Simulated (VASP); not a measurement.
```
CELL_PARAMETERS angstrom
      2.92429     0.00000     0.00000
      0.00000     2.95657     0.00000
      0.00000     0.00000     2.96318
ATOMIC_POSITIONS crystal
  Zn 0.50000 0.50000 0.50000
  Cu 0.02313 0.00000 0.00000
```

The base run (VASP): PBE GGA, plane waves, VASP's PBE PAW potentials (set 64). Numerical set-up: 400 eV cut-off, 11×11×11 Γ-centred mesh, first-order Methfessel-Paxton smearing of 0.10 eV, potentials Zn Cu.

The base run took about 20 core-seconds. The timings are rough (shared machines, no repeats); factors under 2 mean little.

The base run's pressure lies -0.44 GPa from that at 700 eV (Pulay error).

```tsv
setting	cost over the base run	electronic steps	bands	pressure (GPa)
base run	reference	13	15	1.96
ENCUT = 520	within a factor of 2	13	15	2.68
ENCUT = 520, POTCAR Zn Cu_pv (PBE.64 set)	within a factor of 2	13	18	1.52
ENCUT = 520, POTCAR Zn_GW Cu (PBE.64 set)	within a factor of 2	13	15	2.17
ENCUT = 800	about 2 times	12	15	2.46
ENCUT = 800, POTCAR Zn_sv_GW Cu (PBE.64 set)	about 5 times	14	19	2.26
```

Left out are runs that failed, have no time on record or changed the cell.

The compound is CuZn in the CsCl type structure. The cell was not relaxed at this level, it is distorted from the ideal structure.
